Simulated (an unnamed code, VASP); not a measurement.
# Ta2WCS2F2 (2H-WS2 under Ta2CF2 MXene, AA') in two plane-wave programs

One calculation is typed for both programs; each brings its own data sets. How far apart do they land? Of the first pair: The structure shown is the start of the unnamed-code relaxation below; VASP solves that cell, so the two are compared at the walk's first step.

Main program and level: unnamed code; plane waves, with VASP 6.6.1 beside it; PBE with D3(BJ).

### 1. The starting structure

The cell holds 8 atoms: 2 S, 1 W, 2 F, 2 Ta and 1 C. Cell: a = 3.203 Å, b = 3.203 Å, c = 52.611 Å, α = 90.0°, β = 90.0°, γ = 120.0°. Vacuum lies along c.

### 2. The unnamed code: relaxation, PBE with D3(BJ)

The unnamed code runs on its default PAW (the set named soft_2) files.

The two programs are compared at the cell with which this relaxation starts, whose forces are those of its first step.

input.yaml reads:

```yaml
crystal:
  lattice:
    - [3.20304, 0.0, 0.0]
    - [-1.60152, 2.7739140093, 0.0]
    - [0.0, 0.0, 52.6113702662]
  atoms:
    - { symbol: S, position: [0.3333333333, 0.6666666667, 0.397252531] }
    - { symbol: W, position: [0.0, 0.0, 0.430283606] }
    - { symbol: S, position: [0.3333333333, 0.6666666667, 0.463314681] }
    - { symbol: F, position: [0.0, 0.0, 0.5174854807] }
    - { symbol: Ta, position: [0.6666666667, 0.3333333333, 0.5359216057] }
    - { symbol: C, position: [0.3333333333, 0.6666666667, 0.5601164748] }
    - { symbol: Ta, position: [0.0, 0.0, 0.5843113439] }
    - { symbol: F, position: [0.6666666667, 0.3333333333, 0.602747469] }
  periodic: [true, true, false]
kpoints:
  mp_grid: { grid: [12, 12, 1] }
hamiltonian:
  xc: pbe
  dispersion: d3bj
scf:
  occupations: { method: fermi_dirac, width: 0.05 }
  convergence: { dr2_threshold: 1.0e-09 }
relax:
  f_tol: 0.004
  max_steps: 90
  cell: {}
output:
  write_potential: true
  write_density: true
  volumetric_format: npy
```

The run is started by

```console
$ dft run input.yaml --threads 4 --pin off --max-ram 6144MiB --backend cpu --events-out ev --progress --plain --runs-dir out
```

Numbers of over 12 decimals in the logs are rounded to 6 here.

The program printed:

```text
Warning: relax.cell: scf.convergence.dr2_threshold = 1e-9 eV is looser than the 1.84709245661e-10 eV advised for a relaxation that steers and ends on the stress (1e-10 eV for each atom of the cell: 8, times the square of relax.cell.stress_2d_tol = 0.05 N/m over 20.8 Å (the atoms' height at the walk's start and 5 Å past either face), 2.403e-2 GPa, over a crystal's default 0.05). What an SCF threshold leaves in a stress goes as its square root, and in the free energy as the threshold itself, and one threshold admits the most on a small cell: [figures from the program's tests cut] Set scf.convergence.dr2_threshold to 1.84709245661e-10 eV or tighter. [rest of the remark cut]
Engine: dft, aarch64-unknown-linux-gnu
Pseudopotentials: kind: paw
Pseudopotential: S, paw, valence charge 6, recommended cutoff 420 eV (normal), S.paw
Pseudopotential: W, paw, valence charge 14, recommended cutoff 420 eV (normal), W.paw
Pseudopotential: F, paw, valence charge 7, recommended cutoff 420 eV (normal), F.paw
Pseudopotential: Ta, paw, valence charge 13, recommended cutoff 420 eV (normal), Ta.paw
Pseudopotential: C, paw, valence charge 4, recommended cutoff 420 eV (normal), C.paw
Functional definition: PBE
  parameter kappa = 0.804
  parameter beta = 0.066725
  exchange = pbe_x(kappa = kappa, mu = beta*pi^2/3)
  correlation = pbe_c(beta = beta)
Crystal: 8 atoms, lattice volume = 467.450 Å³
Basis set: ecut = 420 eV, 9283 PW (Γ), exchange–correlation on 48×48×720 points (8 copies of the dense FFT grid, shifted against one another)
Bands: 43, of which v1, the nominal top of the filled ones, is band 35 counted from 1 (34 counted from 0)
Symmetry: 6 space group operations
Space group: P3m1 (ITA 156), of the structure as read, at distance tolerance 7.8e-5 Å
k-points: 19 of 144 (time reversal used)
Non-local potential: S, projectors of the file, l = 0: 2, l = 1: 2, l = 2: 2
Non-local potential: W, projectors of the file, l = 0: 3, l = 1: 2, l = 2: 2, l = 3: 1
Non-local potential: F, projectors of the file, l = 0: 2, l = 1: 2, l = 2: 1
Non-local potential: Ta, projectors of the file, l = 0: 3, l = 1: 2, l = 2: 2, l = 3: 1
Non-local potential: C, projectors of the file, l = 0: 2, l = 1: 2, l = 2: 1
PAW form: soft (Blöchl's): semilocal exchange-correlation on the pseudo side does not see the compensation charge
PAW one-centre angular grid: S, 110 points (default); XC on 64 Gauss nodes
PAW one-centre angular grid: W, 590 points (default); XC on 64 Gauss nodes
PAW one-centre angular grid: F, 110 points (default); XC on 64 Gauss nodes
PAW one-centre angular grid: Ta, 590 points (default); XC on 64 Gauss nodes
PAW one-centre angular grid: C, 110 points (default); XC on 64 Gauss nodes
Initial density: superposition of atomic densities (neutral atoms: chi_scale 0, normalization atom), corrected by the library's trained network
Initial wavefunctions: pseudopotential atomic-orbital guess
Functional: x = pbe(κ = 0.804, μ = 0.219515), c = pbe(β = 0.066725)
SCF iter   1: F=—  HF=-33924.931362 eV  |F-HF|=—  |Δ(HF+E_count)|=         —  Δρ=3.36e-3  dr2=2.43e-1  ethr=1.77e-3  ⟨swp⟩=14.1  Hψ=5803  notcnv=0
preconditioner: auto → LDOS  [metal: Δε(μ)=0.015 eV  Ē_g=8.376 eV  σ=0.050 eV  W_gap=0.08  n_scr=32 (ndim 8)  ℏωp=11.1 eV  f_vac=0.732  D(μ)=4.79/eV (n_scr^D=22)  β→1.0]
SCF iter   2: F=—  HF=-33924.917941 eV  |F-HF|=—  |Δ(HF+E_count)|=   1.34e-2  Δρ=2.19e-3  dr2=8.08e-2  ethr=3.47e-4  ⟨swp⟩=4.4  Hψ=2016  notcnv=0  defer=4
SCF iter   3: F=—  HF=-33924.915698 eV  |F-HF|=—  |Δ(HF+E_count)|=   2.24e-3  Δρ=7.43e-4  dr2=1.15e-2  ethr=1.15e-4  ⟨swp⟩=3.2  Hψ=1757  notcnv=0  defer=4
SCF iter   4: F=—  HF=-33924.915570 eV  |F-HF|=—  |Δ(HF+E_count)|=   1.28e-4  Δρ=4.05e-4  dr2=2.36e-3  ethr=1.64e-5  ⟨swp⟩=2.9  Hψ=1570  notcnv=0  defer=4
SCF iter   5: F=—  HF=-33924.915372 eV  |F-HF|=—  |Δ(HF+E_count)|=   1.98e-4  Δρ=1.75e-4  dr2=7.91e-4  ethr=3.37e-6  ⟨swp⟩=3.1  Hψ=1558  notcnv=0  defer=4
SCF iter   6: F=—  HF=-33924.915463 eV  |F-HF|=—  |Δ(HF+E_count)|=   9.09e-5  Δρ=9.15e-5  dr2=3.62e-4  ethr=1.13e-6  ⟨swp⟩=2.4  Hψ=1224  notcnv=0  defer=4
SCF iter   7: F=—  HF=-33924.915474 eV  |F-HF|=—  |Δ(HF+E_count)|=   1.12e-5  Δρ=3.75e-5  dr2=2.99e-5  ethr=5.16e-7  ⟨swp⟩=2.2  Hψ=1021  notcnv=0  defer=4
SCF iter   8: F=—  HF=-33924.915543 eV  |F-HF|=—  |Δ(HF+E_count)|=   6.87e-5  Δρ=9.21e-6  dr2=2.17e-6  ethr=4.27e-8  ⟨swp⟩=3.1  Hψ=1590  notcnv=0  defer=4
[...]
eigensolver tolerance schedule: the retry pair's looser diagonalisation over-reported the residual by 16222.92 of it (diagonalisation noise at 1.41 of the residual, at the tolerance the schedule requests for it); recorded, not acted on — ethr = c·dr2/N_el stays at c = 1.0e-1
SCF iter   2: F=—  HF=-33928.105509 eV  |F-HF|=—  |Δ(HF+E_count)|=   2.19e-4  Δρ=2.00e-6  dr2=2.28e-8  ethr=6.89e-12  ⟨swp⟩=8.2  Hψ=4417  notcnv=0
SCF iter   3: F=—  HF=-33928.105509 eV  |F-HF|=—  |Δ(HF+E_count)|=   4.90e-9  Δρ=8.86e-7  dr2=4.79e-9  ethr=6.89e-12  ⟨swp⟩=4.7  Hψ=2002  notcnv=0
SCF iter   4: F=—  HF=-33928.105509 eV  |F-HF|=—  |Δ(HF+E_count)|=  1.46e-10  Δρ=5.35e-7  dr2=1.57e-9  ethr=6.84e-12  ⟨swp⟩=2.9  Hψ=1209  notcnv=0
SCF iter   5: F=—  HF=-33928.105509 eV  |F-HF|=—  |Δ(HF+E_count)|=  2.69e-10  Δρ=3.32e-7  dr2=1.44e-9  ethr=2.24e-12  ⟨swp⟩=3.4  Hψ=1476  notcnv=0
SCF iter   6: F=-33928.105509 eV  HF=-33928.105509 eV  |F-HF|=6.26e-10  |Δ(HF+E_count)|=  1.53e-10  Δρ=8.82e-8  dr2=3.90e-11  ethr=1.43e-12  ⟨swp⟩=15.4  Hψ=8006  notcnv=0
SCF 11 converged in 6 iterations: F = -33928.105509 eV  dr2 = 3.90e-11
  Residual-converged pass: ⟨swp⟩=1.1  Hψ=905  notcnv=0  max |occ|·‖R‖ = 6.9e-9 eV (tolerance 1.0e-8 eV)  dr2=3.90e-11  dr2_onsite=1.98e-12  max |Δocc| = 6.6e-13
relax step  11: F+E_penalty+E_count = -33928.10550913 eV  Δ(F+E_penalty+E_count) = +5.154e-5 eV  max|allowed force component| = 1.084e-3 eV/Å  Δτ_max = 0.0000 Å  P = +0.006 N/m  Ω = 458.888 Å³  fix = [c, alpha, beta]  reactions: c +0.000 N/m  stress off target by 5.89e-3 N/m on what of the cell is left free  SCF on the basis re-selected at this cell (its energy is not comparable with the rows above)  (6 SCF iters)
basis re-selected at this cell: Δ(F+E_penalty+E_count) = +5.154e-5 eV, ΔP = -0.001 N/m vs the last step (what re-selecting the basis moved, of the pressure what is left beyond the Pulay correction that the steps carried, after the strain that the cell walked since its last selection, with what the two solves' SCF thresholds leave and, on support functions, any second-order correction that the steps lacked; it is no m [...]
WARN: The output density's exchange-correlation potential varies sharply where the density is thin. Do not read a vacuum level from v_tot or v_xc, or from such a field of the output density. On a cell that repeats whose density bears no net charge and no dipole along the vacuum's axis use v_es (v_loc + v_h of the components); under efield.dipole_correction with no amplitude use v_es + v_field, which holds any externa [...]
SCF converged after 6 iterations
Free energy (F): -33928.105509 eV
Harris-Foulkes:  -33928.105509 eV  (|F-HF|=6.26e-10)
Internal energy: -33928.096108 eV  (E = F + TS)
E sigma→0 (E₀):  -33928.100809 eV
Entropy (-TS):   -0.009401 eV (-1.175 meV/atom)
Fermi energy:    -3.882839 eV
--- Per-component energies (eV) ---
  E_band       = -1767.327155
  E_kinetic    = 1906.920722
  E_local      = -462723.224870  (includes V_loc(G=0)·N_el)
  E_nonlocal   = 261.354040
  E_hartree    = 230189.207400
  E_xc         = -1108.807099
  E_vxc        = -1090.000555  (∫ρ·V_xc dr)
  E_paw        = -27057.274140  (= ΣΔE_a)
  E_vpaw       = -500.795185  (= ΣTr[D̂ρ^β])
  E_aug_tail   = 0.004382  (compensation charges beyond the density's cutoff)
  E_ewald      = 224606.003316
  E_disp       = -2.279858  (pairwise vdW)
  E_smearing   = -0.009401  (= −TS)
  E_closure    = -0.000000  (closes the sum)
  Σ components = -33928.105509   (vs F -33928.105509, Δ=0.00e0)
--- Forces (eV/Å), atoms counted from 1 ---
  atom   1  S      0.00000000    -0.00000000    -0.00006963
  atom   2  W      0.00000000     0.00000000    -0.00060779
  atom   3  S      0.00000000    -0.00000000     0.00058628
  atom   4  F     -0.00000000    -0.00000000    -0.00108448
  atom   5  Ta     0.00000000     0.00000000     0.00092801
  atom   6  C      0.00000000     0.00000000     0.00020190
  atom   7  Ta    -0.00000000    -0.00000000    -0.00072048
  atom   8  F      0.00000000     0.00000000     0.00076564
  max |Σ_I F_I| component: 5.44e-7 eV/Å
--- 2D stress c σ (N/m, compression-positive) ---
        0.005886       0.000000      -0.000000
        0.000000       0.005886       0.000000
       -0.000000       0.000000       0.000000
  P = ½ c Tr σ = 0.0059 N/m
--- Band table (eV; the first three rows and the last of 19) ---
  k-point 0: bands = [... 31 lower, -7.2533, -5.6918, -5.6486, -5.6486, -4.5756, -3.2322, -2.7380, -2.7380, ... 4 higher]
  k-point 1: bands = [... 31 lower, -7.0406, -5.8984, -5.7481, -5.4846, -4.5405, -3.0001, -2.8552, -2.8374, ... 4 higher]
  k-point 2: bands = [... 31 lower, -7.0355, -6.4344, -6.0177, -5.0190, -4.4408, -3.3491, -3.1142, -2.9101, ... 4 higher]
  k-point 18: bands = [... 31 lower, -8.0356, -5.6442, -5.0920, -4.5579, -4.5347, -3.7881, -2.3426, -1.9522, ... 4 higher]
  the weakly bound empty levels are not read free of the cell's end (no_gap_told)
--- Relaxed structure (9 steps of the walk, 9 accepted, 2 SCFs on fresh bases) ---
  F+E_penalty+E_count = -33928.10550913 eV   max|allowed force component| = 1.084e-3 eV/Å   (the final SCF, on the basis selected at the relaxed cell)
  cell:  # Å, volume = 458.8884 Å³
    - [3.173572, 0, 0]
    - [-1.586786, 2.748394, 0]
    - [0, 0, 52.6113702662]
  atoms:
    - { symbol: S, position: [0.333333, 0.666667, 0.401352] }
    - { symbol: W, position: [-1.8179819449517646e-17, -3.173370963084087e-17, 0.431207] }
    - { symbol: S, position: [0.333333, 0.666667, 0.460990] }
    - { symbol: F, position: [-2.0372066743963e-17, -3.611820421973157e-17, 0.512162] }
    - { symbol: Ta, position: [0.666667, 0.333333, 0.538660] }
    - { symbol: C, position: [0.333333, 0.666667, 0.559529] }
    - { symbol: Ta, position: [-1.989583322871532e-17, -3.516573718923622e-17, 0.580345] }
    - { symbol: F, position: [0.666667, 0.333333, 0.607190] }
```

The job ended after 2.6 min (4 threads of Arm Neoverse V1, shared host; peak memory 1 GiB).

Reading the cycles: dr2 is the Hartree energy of the density residual (eV), the measure of convergence; HF is the Harris–Foulkes estimate of the energy, which meets the free energy F at convergence.

(Part 1 of 2 ends here.)

[Lines on the potential files, build, host, timing and source positions are cut from VASP's logs without a mark.]

[Logs are printed without paths, hosts, clocks, repeated set-up lines and the standing remarks that a program may print on its own settings, such as how far it seeks lower states.]

[Hosts, paths, dates, database ids (printed as entryN), source tags and the programs' standing remarks are cut or masked in the printed files.]

[VASP runs that did not converge can be left out without a line of their own.]
